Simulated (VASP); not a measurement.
These are LDA (Ceperley-Alder, Perdew-Zunger), VASP's LDA PAW potentials (set 64) (plane waves; VASP) values and carry that method's errors.

A VASP calculation is set up with these files.

### POSCAR
```
Ge
1.0
  4.0180249572   0.0000000000   0.0000000000
  0.0000000000   4.0180249572   0.0000000000
  0.0000000000   0.0000000000   5.5602094258
Ge
4
direct
  0.0000000000   0.0000000000   0.0000000000
  0.5000000000   0.0000000000   0.2500000000
  0.5000000000   0.5000000000   0.5000000000
  0.0000000000   0.5000000000   0.7500000000
```

INCAR:
```
! general
SYSTEM              = Ge
PREC                = Accurate
ENCUT               = 500
LREAL               = .FALSE.
LASPH               = .TRUE.

! electronic loop
EDIFF               = 1E-6
NELM                = 100
ALGO                = Normal
LMAXMIX             = 4

! smearing
ISMEAR              = 1
SIGMA               = 0.1

! ions
IBRION              = 2
NSW                 = 30
ISIF                = 3
EDIFFG              = -0.01

! output
LWAVE               = .FALSE.
LCHARG              = .FALSE.

! other
LATTICE_CONSTRAINTS = .FALSE. .FALSE. .TRUE.
```

KPOINTS:
```
Automatic
0
Gamma
8 8 6
```

POTCAR, in this order: Ge_d (LDA.64 set). Program: vasp_std.

Output

**OSZICAR**
```
       N       E                     dE             d eps       ncg     rms          rms(c)
DAV:   1     0.483433754120E+03    0.48343E+03   -0.28550E+04  4417   0.453E+03
DAV:   2     0.602795350620E+02   -0.42315E+03   -0.41677E+03  3960   0.835E+02
DAV:   3    -0.172326678897E+02   -0.77512E+02   -0.76703E+02  4607   0.212E+02
DAV:   4    -0.210422592096E+02   -0.38096E+01   -0.38036E+01  4391   0.565E+01
DAV:   5    -0.211236954786E+02   -0.81436E-01   -0.81404E-01  4623   0.903E+00    0.472E+00
DAV:   6    -0.208886390789E+02    0.23506E+00   -0.11469E-01  4544   0.238E+00    0.271E+00
DAV:   7    -0.207676841628E+02    0.12095E+00   -0.19797E-01  4282   0.251E+00    0.189E-01
DAV:   8    -0.207692802608E+02   -0.15961E-02   -0.13325E-02  4649   0.107E+00    0.855E-02
DAV:   9    -0.207694075357E+02   -0.12727E-03   -0.23550E-04  4743   0.104E-01    0.218E-02
DAV:  10    -0.207694000136E+02    0.75221E-05   -0.19938E-05  4937   0.618E-02    0.123E-02
DAV:  11    -0.207693998121E+02    0.20149E-06   -0.27191E-06  3392   0.190E-02
   1 F= -.20769400E+02 E0= -.20769443E+02  d E =-.207694E+02
       N       E                     dE             d eps       ncg     rms          rms(c)
DAV:   1    -0.207739176897E+02   -0.45177E-02   -0.70499E-02  5026   0.366E+00    0.416E-01
DAV:   2    -0.207709190666E+02    0.29986E-02   -0.82142E-03  4718   0.152E+00    0.229E-01
DAV:   3    -0.207695993122E+02    0.13198E-02   -0.23681E-03  5373   0.751E-01    0.466E-02
DAV:   4    -0.207695691339E+02    0.30178E-04   -0.52151E-04  4430   0.300E-01    0.203E-02
DAV:   5    -0.207695663301E+02    0.28038E-05   -0.20508E-05  5555   0.518E-02    0.811E-03
DAV:   6    -0.207695664252E+02   -0.95082E-07   -0.36189E-06  3632   0.269E-02
   2 F= -.20769566E+02 E0= -.20769606E+02  d E =-.166613E-03
```

**OUTCAR**
```
------------------------ aborting loop because EDIFF is reached ----------------------------------------
  FORCE on cell =-STRESS in cart. coord.  units (eV):
  Direction    XX          YY          ZZ          XY          YZ          ZX
  --------------------------------------------------------------------------------------
  Total       -0.6468752     -0.6468752      0.0280491      0.0000000      0.0000000      0.0000000
  in kB      -11.5188819    -11.5188819      0.4994698      0.0000000      0.0000000      0.0000000
  external PRESSURE =      -7.5127647 kB  Pullay stress =       0.0000000 kB
  volume of cell :       89.97
      direct lattice vectors                 reciprocal lattice vectors
     4.018024957  0.000000000  0.000000000     0.248878494  0.000000000  0.000000000
     0.000000000  4.018024957  0.000000000     0.000000000  0.248878494  0.000000000
     0.000000000  0.000000000  5.573082570     0.000000000  0.000000000  0.179433911
 POSITION                                       TOTAL-FORCE (eV/Angst)
 -----------------------------------------------------------------------------------
      0.00000      0.00000      5.57308         0.000000     -0.000000      0.000000
      2.00901      0.00000      1.39327        -0.000000      0.000000     -0.000000
      2.00901      2.00901      2.78654         0.000000     -0.000000      0.000000
      0.00000      2.00901      4.17981        -0.000000     -0.000000     -0.000000
 -----------------------------------------------------------------------------------
    total drift:                                0.000000      0.000000      0.000000
  FREE ENERGIE OF THE ION-ELECTRON SYSTEM (eV)
  ---------------------------------------------------
  free  energy   TOTEN  =       -20.7695664252 eV

  energy  without entropy=      -20.7696861044  energy(sigma->0) =      -20.76960632

 reached required accuracy - stopping structural energy minimisation
```
(Selected blocks of OUTCAR.)

**CONTCAR**
```
Ge
   1.00000000000000
     4.0180249571999997    0.0000000000000000    0.0000000000000000
     0.0000000000000000    4.0180249571999997    0.0000000000000000
     0.0000000000000000    0.0000000000000000    5.5730825698244590
  Ge
     4
Direct
     0.0000000000000000    0.0000000000000000    1.0000000000000000
     0.5000000000000000    0.0000000000000000    0.2500000000000000
     0.5000000000000000    0.5000000000000000    0.5000000000000000
     0.0000000000000000    0.5000000000000000    0.7500000000000000
```

The compound is Ge in the diamond structure. This cell is a film held at an in-plane strain of +1 % and +1 %. Symmetry was kept, so distortions that lower it aren't found.
